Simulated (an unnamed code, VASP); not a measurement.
# NiO (rocksalt prototype) in two plane-wave programs

Wanted: the spread between two codes on one cell, functional and k mesh. The start cell is built, not measured: As first built, before any earlier steps moved the atoms or strained the cell (in the runner's words): rocksalt prototype, lattice guessed from radii. The cell is taken from a series of runs on this material, whose earlier steps may have relaxed, scaled, displaced or heated it; both programs get it as it stands.

Main program and level: unnamed code; plane waves, with VASP 6.6.1 beside it; LDA, DFT+U.

**1. The starting structure**

Symmetry: Fm-3m, No. 225, cubic system. The conventional cell has a = 4.203 Å, b = 4.203 Å, c = 4.203 Å, α = 90.00°, β = 90.00°, γ = 90.00°. Nearest to Ni lie 6 O at 2.10 Å. Nearest to O lie 6 Ni at 2.10 Å. As first built, before any earlier steps moved the atoms or strained the cell (in the runner's words): rocksalt prototype, lattice guessed from radii. Farther neighbours and most contacts between anions are not listed.

Structure file:

```cif
data_structure
_symmetry_space_group_name_H-M 'Fm-3m'
_symmetry_Int_Tables_number 225
_cell_length_a 4.2027
_cell_length_b 4.2027
_cell_length_c 4.2027
_cell_angle_alpha 90.000
_cell_angle_beta 90.000
_cell_angle_gamma 90.000
_cell_volume 74.23
loop_
_atom_site_label
_atom_site_type_symbol
_atom_site_symmetry_multiplicity
_atom_site_Wyckoff_symbol
_atom_site_fract_x
_atom_site_fract_y
_atom_site_fract_z
_atom_site_occupancy
Ni1 Ni 4 a 0.00000 0.00000 0.00000 1
O1 O 4 b 0.00000 0.00000 0.50000 1
```

**2. The unnamed code: single point, LDA, DFT+U, pair 1**

The unnamed code runs on its default PAW (the set named soft_2) files.

A single point takes one fixed geometry, so differences don't come from the geometry; what else differs is listed under the comparison.

Contents of input.yaml:

```yaml
crystal:
  lattice:
    - [0.0, -2.10134405, -2.10134405]
    - [-2.10134405, 0.0, -2.10134405]
    - [2.10134405, 2.10134405, -4.2026881]
  atoms:
    - { symbol: Ni, position: [0.5, 0.5, 0.5], spin: 2.0 }
    - { symbol: Ni, position: [0.0, 0.0, 0.0], spin: -2.0 }
    - { symbol: O, position: [0.75, 0.75, 0.75] }
    - { symbol: O, position: [0.25, 0.25, 0.25] }
magnetization:
  spin_polarized: true
kpoints:
  mp_grid: { grid: [11, 11, 11] }
hamiltonian:
  xc: lda
  hubbard:
    sites:
      - { species: Ni, l: d, u_eff: 3.6 }
      - { site: 0, l: d, u_eff: 3.6, starting_ns: [{ spin: up, occupation_matrix: ni1_major }, { spin: down, occupation_matrix: ni1_minor }] }
      - { site: 1, l: d, u_eff: 3.6, starting_ns: [{ spin: up, occupation_matrix: ni1_minor }, { spin: down, occupation_matrix: ni1_major }] }
    projectors: ortho-atomic
    occupation_matrices:
      ni1_major:
        matrix:
          - [0.997, 0.0, 0.0, 0.0, 0.0]
          - [0.0, 0.998, 0.0, 0.0, 0.0]
          - [0.0, 0.0, 0.998, 0.0, 0.0]
          - [0.0, 0.0, 0.0, 0.997, 0.0]
          - [0.0, 0.0, 0.0, 0.0, 0.998]
      ni1_minor:
        matrix:
          - [0.202, 0.0, 0.0, 0.0, 0.0]
          - [0.0, 0.995, 0.0, 0.0, 0.0]
          - [0.0, 0.0, 0.995, 0.0, 0.0]
          - [0.0, 0.0, 0.0, 0.202, 0.0]
          - [0.0, 0.0, 0.0, 0.0, 0.995]
scf:
  occupations: { method: fermi_dirac, width: 0.05 }
output:
  eigenvalues: true
```

The run is started by

```
$ dft run input.yaml --threads 4 --pin off --max-ram 8192MiB --backend cpu --events-out ev --progress --plain --runs-dir out
```

Numbers of over 12 decimals in the logs are rounded to 6 here.

The program printed:

```text
Engine: dft, aarch64-unknown-linux-gnu
Pseudopotentials: kind: paw
Pseudopotential: Ni, paw, valence charge 18, recommended cutoff 420 eV (normal), Ni.paw
Pseudopotential: O, paw, valence charge 6, recommended cutoff 420 eV (normal), O.paw
Functional definition: SPW92
  exchange = slater_x
  correlation = pw_c
Crystal: 4 atoms, lattice volume = 37.115 Å³
Basis set: ecut = 420 eV, 707 PW (Γ)
Bands: 32, of which v1, the nominal top of the filled ones, is band 24 counted from 1 (23 counted from 0)
Symmetry: 12 space group operations
Space group: R-3m (ITA 166), of the structure as read, at distance tolerance 3.3e-5 Å
Magnetic group: BNS 166.102 (UNI 1332), of the structure as read, at distance tolerance 3.3e-5 Å
k-points: 146 of 1331
Non-local potential: Ni, projectors of the file, l = 0: 3, l = 1: 2, l = 2: 3, l = 3: 1
Non-local potential: O, projectors of the file, l = 0: 2, l = 1: 2, l = 2: 1
PAW form: soft (Blöchl's): semilocal exchange-correlation on the pseudo side does not see the compensation charge
PAW frozen core: Ni, regenerated for the run's functional, and the local potential with it (the file was generated under x = pbe(κ = 0.804, μ = 0.219515), c = pbe(β = 0.066725))
PAW frozen core: O, regenerated for the run's functional, and the local potential with it (the file was generated under x = pbe(κ = 0.804, μ = 0.219515), c = pbe(β = 0.066725))
PAW one-centre angular grid: Ni, 590 points (default); XC on 64 Gauss nodes
PAW one-centre angular grid: O, 110 points (default); XC on 64 Gauss nodes
Initial density: superposition of atomic densities (chi_scale 0.1, normalization cell, long waves kept (reshape's long-wave potential 0.00 eV rms))
Starting moments: Σ|m| = 4 μB on 2 of 4 sites
Starting magnetic order: antiferromagnet; a translation exchanges its spin sublattices: spin-degenerate at every k-point
Initial wavefunctions: pseudopotential atomic-orbital guess
Functional: x = slater, c = lda
SCF iter   1: F=—  HF=-12657.119643 eV  |F-HF|=—  |Δ(HF+E_count)|=         —  Δρ=2.25e-1 (↑2.25e-1 ↓2.25e-1)  dr2=4.12e1  dr2_m=5.05e0  M=0.000 μB ∫|m|=1.672 μB  β_m=0.30  ethr=3.10e-3  ⟨swp⟩=5.4  Hψ=16906  notcnv=0  defer=45
preconditioner: auto → Kerker (q_TF=auto, 2.848 Å⁻¹)  [metal: Δε(μ)=0.016 eV  Ē_g=14.466 eV  σ=0.050 eV  W_gap=0.08  n_scr=16 (ndim 8)  ℏωp=34.5 eV  f_vac=0.000  D(μ)=1.47/eV (n_scr^D=16)]
spin=Collinear: Kerker preconditioning applied to the charge; magnetization (m = ρ↑ − ρ↓) channel mixes plain (no charge-response kernel on spin).
SCF iter   2: F=—  HF=-12652.593080 eV  |F-HF|=—  |Δ(HF+E_count)|=    4.53e0  Δρ=6.39e-2 (↑6.39e-2 ↓6.39e-2)  dr2=8.02e-1  dr2_m=5.69e-1  M=0.000 μB ∫|m|=3.250 μB  β_m=1.00  ethr=3.10e-3  ⟨swp⟩=3.5  Hψ=11201  notcnv=0  defer=259
preconditioner: auto → none  [insulator: Δε(μ)=1.868 eV  Ē_g=13.730 eV  σ=0.050 eV  W_gap=1.00  n_scr=16 (ndim 8)  ℏωp=34.5 eV  f_vac=0.000  D(μ)=0.00/eV (n_scr^D=0)  ε∞_Penn≈7.3]
SCF iter   3: F=—  HF=-12652.316423 eV  |F-HF|=—  |Δ(HF+E_count)|=   2.77e-1  Δρ=2.94e-2 (↑2.94e-2 ↓2.94e-2)  dr2=2.58e-1  dr2_m=2.97e-3  M=0.000 μB ∫|m|=3.218 μB  β_m=0.30  ethr=1.67e-3  ⟨swp⟩=3.4  Hψ=9266  notcnv=0  defer=402
SCF iter   4: F=—  HF=-12652.383316 eV  |F-HF|=—  |Δ(HF+E_count)|=   6.69e-2  Δρ=8.79e-3 (↑8.79e-3 ↓8.79e-3)  dr2=6.75e-2  dr2_m=7.58e-4  M=0.000 μB ∫|m|=3.219 μB  β_m=0.30  ethr=5.37e-4  ⟨swp⟩=3.0  Hψ=8865  notcnv=0  defer=399
Mixer restart at iter 4: flushing history
spin-set hold released at iteration 4 (site moments contracting): the magnetisation degrees of freedom join the quasi-Newton model from the next iteration; the mixer history was flushed
SCF iter   5: F=—  HF=-12652.460979 eV  |F-HF|=—  |Δ(HF+E_count)|=   7.77e-2  Δρ=9.62e-3 (↑9.62e-3 ↓9.62e-3)  dr2=5.20e-2  dr2_m=8.07e-3  M=0.000 μB ∫|m|=3.304 μB  β_m=0.38  ethr=1.41e-4  ⟨swp⟩=2.8  Hψ=7305  notcnv=0  defer=399
SCF iter   6: F=—  HF=-12652.510079 eV  |F-HF|=—  |Δ(HF+E_count)|=   4.91e-2  Δρ=4.07e-3 (↑4.07e-3 ↓4.07e-3)  dr2=1.34e-2  dr2_m=3.01e-4  M=0.000 μB ∫|m|=3.262 μB  β_m=0.39  ethr=1.08e-4  ⟨swp⟩=2.3  Hψ=8083  notcnv=0  defer=426
SCF iter   7: F=—  HF=-12652.544621 eV  |F-HF|=—  |Δ(HF+E_count)|=   3.45e-2  Δρ=1.38e-3 (↑1.38e-3 ↓1.38e-3)  dr2=4.92e-4  dr2_m=4.64e-4  M=0.000 μB ∫|m|=3.300 μB  β_m=0.66  ethr=2.80e-5  ⟨swp⟩=2.4  Hψ=7175  notcnv=0  defer=426
SCF iter   8: F=—  HF=-12652.545244 eV  |F-HF|=—  |Δ(HF+E_count)|=   6.23e-4  Δρ=3.61e-4 (↑3.61e-4 ↓3.61e-4)  dr2=4.87e-5  dr2_m=2.68e-5  M=0.000 μB ∫|m|=3.304 μB  β_m=0.72  ethr=1.02e-6  ⟨swp⟩=2.3  Hψ=6575  notcnv=0  defer=426
SCF iter   9: F=—  HF=-12652.545237 eV  |F-HF|=—  |Δ(HF+E_count)|=   6.82e-6  Δρ=1.48e-4 (↑1.48e-4 ↓1.48e-4)  dr2=1.42e-5  dr2_m=2.27e-6  M=0.000 μB ∫|m|=3.304 μB  β_m=0.62  ethr=1.01e-7  ⟨swp⟩=2.0  Hψ=7497  notcnv=0  defer=426
SCF iter  10: F=—  HF=-12652.545233 eV  |F-HF|=—  |Δ(HF+E_count)|=   4.25e-6  Δρ=3.68e-5 (↑3.68e-5 ↓3.68e-5)  dr2=1.40e-7  dr2_m=3.82e-7  M=0.000 μB ∫|m|=3.304 μB  β_m=0.72  ethr=2.96e-8  ⟨swp⟩=2.0  Hψ=6530  notcnv=0  defer=426
SCF iter  11: F=-12652.545233 eV  HF=-12652.545233 eV  |F-HF|=5.80e-10  |Δ(HF+E_count)|=   4.64e-8  Δρ=3.23e-6 (↑3.23e-6 ↓3.23e-6)  dr2=4.76e-9  dr2_m=1.30e-9  M=0.000 μB ∫|m|=3.304 μB  ethr=2.08e-10  ⟨swp⟩=8.5  Hψ=19384  notcnv=0
SCF 1 converged in 11 iterations: F = -12652.545233 eV  dr2 = 4.76e-9
  greatest PAW one-centre occupation: 1.003 electrons in one spin orbital (limit 2), on the Ni atom at site 1 (counted from 0), in its partial waves of l = 1
SCF converged after 11 iterations
Magnetization: 0.0000 μB (24.0000 up, 24.0000 down)
Absolute magnetization: 3.3021 μB (∫|ρ↑−ρ↓|, with the PAW one-centre terms)
Spin contamination: 1.7681 ħ² per cell (⟨S²⟩ above its minimum at these occupations)
Per-site moments (μB) at R_I (Å): [(1.517273, 0.866804420625), (-1.517273, 0.866804420625), (-3.985231676836915e-17, 0.866804420625), (1.6305559873662732e-17, 0.866804420625)]
Free energy (F): -12652.545233 eV
Harris-Foulkes:  -12652.545233 eV  (|F-HF|=5.80e-10)
Internal energy: -12652.545233 eV  (E = F + TS)
E sigma→0 (E₀):  -12652.545233 eV
Fermi energy:    13.405964 eV
--- Per-component energies (eV) ---
  E_band       = -711.321068
  E_kinetic    = 899.976578
  E_local      = -8056.465593  (includes V_loc(G=0)·N_el)
  E_nonlocal   = 1391.561727
  E_hartree    = 3305.252753
  E_xc         = -308.312135
  E_vxc        = -397.785708  (∫ρ·V_xc dr)
  E_hubbard    = 1.479373  (on-site DFT+U / exact-exchange correction)
  E_vhub       = -27.388429  (the Hubbard potential's part of the band-sum identity)
  E_paw        = -3425.345851  (= ΣΔE_a)
  E_vpaw       = -1131.725296  (= ΣTr[D̂ρ^β])
  E_aug_tail   = 0.005759  (compensation charges beyond the density's cutoff)
  E_ewald      = -6461.759928
  E_core_change = 1.062084  (= ΣΔE_core)
  E_smearing   = -0.000000  (= −TS)
  E_closure    = -0.000000  (closes the sum)
  Σ components = -12652.545233   (vs F -12652.545233, Δ=0.00e0)
--- Specified on-site occupations, and those of the state reported ---
  electrons in the specified blocks: 16.7540 specified, 16.8595 found
  site 0 (l=d) ↓: largest change of an orbital's occupation 0.0368; electrons 3.3890 specified, 3.4622 found; spectral distance 0.0520
  site 1 (l=d) ↑: largest change of an orbital's occupation 0.0368; electrons 3.3890 specified, 3.4622 found; spectral distance 0.0520
  site 0 (l=d) ↑: largest change of an orbital's occupation 0.0096; electrons 4.9880 specified, 4.9676 found; spectral distance 0.0136
  site 1 (l=d) ↓: largest change of an orbital's occupation 0.0096; electrons 4.9880 specified, 4.9676 found; spectral distance 0.0136
--- Band table (eV; the first three rows and the last of 292) ---
  k-point 0 ↑: bands = [... 20 lower, 11.0302, 11.3238, 11.4885, 11.4885, 15.1808, 15.3176, 15.3176, 19.1294, ... 4 higher]
  k-point 1 ↑: bands = [... 20 lower, 11.0134, 11.3201, 11.5941, 11.5941, 15.2935, 15.2935, 15.3468, 19.1195, ... 4 higher]
  k-point 2 ↑: bands = [... 20 lower, 10.9914, 11.2830, 11.8276, 11.8276, 15.2258, 15.2258, 15.7799, 19.0641, ... 4 higher]
  k-point 145 ↓: bands = [... 20 lower, 11.1943, 11.2407, 11.7135, 11.8701, 14.9906, 15.0997, 21.4562, 21.7156, ... 4 higher]
Occupation matrices written to <dir>
```

Wall time 3.8 s (4 threads of Arm Neoverse V1, shared host); peak memory 0.52 GiB.

[end of part 1 of 3]

[Lines on the potential files, build, host, timing and source positions are cut from VASP's logs without a mark.]

[Logs are printed without paths, hosts, clocks, repeated set-up lines and the standing remarks that a program may print on its own settings, such as how far it seeks lower states.]

[Hosts, paths, dates, database ids (printed as entryN), source tags and the programs' standing remarks are cut or masked in the printed files.]

[VASP runs that did not converge can be left out without a line of their own.]
